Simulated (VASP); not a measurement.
Here is the system:

```
CELL_PARAMETERS angstrom
      1.81500    -3.14367     0.00000
      1.81500     3.14367     0.00000
      0.00000     0.00000     5.78000
ATOMIC_POSITIONS crystal
  Gd 0.35844 0.70768 0.25000
  Gd 0.66667 0.33333 0.75000
```

All values below come from PBE GGA, VASP's PBE PAW potentials (set 64) (plane waves; VASP 6.6.1). Run with 400 eV cut-off, 9×9×5 Γ-centred mesh, first-order Methfessel-Paxton smearing of 0.10 eV, potentials Gd_3.

The 4f electrons are frozen in the core of the lanthanide potential, so 4f levels, which can set the real gap, and their magnetism are missing.

Problem. The ions are relaxed. What does this cell relax into?

Solution. 
```
CELL_PARAMETERS angstrom
      1.81500    -3.14367     0.00000
      1.81500     3.14367     0.00000
      0.00000     0.00000     5.78000
ATOMIC_POSITIONS crystal
  Gd 0.34631 0.68696 0.25000
  Gd 0.67880 0.35405 0.75000
```
Space group P6_3/mmc (194), at a tolerance of 0.03 Å.

Problem. How much energy does the relaxation gain?

Solution. The energy (σ→0) changes by -6.1 meV/atom, in 5 ionic steps.

| step | E(σ→0) (eV) | max force (eV/Å) | pressure (GPa) | volume (Å³) |
|---|---|---|---|---|
| 1 | -9.1585 | 0.172 | -0.20 | 65.96 |
| 2 | -9.1614 | 0.151 | -0.19 | 65.96 |
| 3 | -9.1677 | 0.086 | -0.19 | 65.96 |
| 4 | -9.1698 | 0.047 | -0.19 | 65.96 |
| 5 | -9.1707 | 0.005 | -0.18 | 65.96 |

The compound is Gd in the hcp structure. In the starting cell atoms are displaced from their ideal sites. This run relaxes the ions in a fixed cell. Symmetry was kept, so distortions that lower it aren't found.
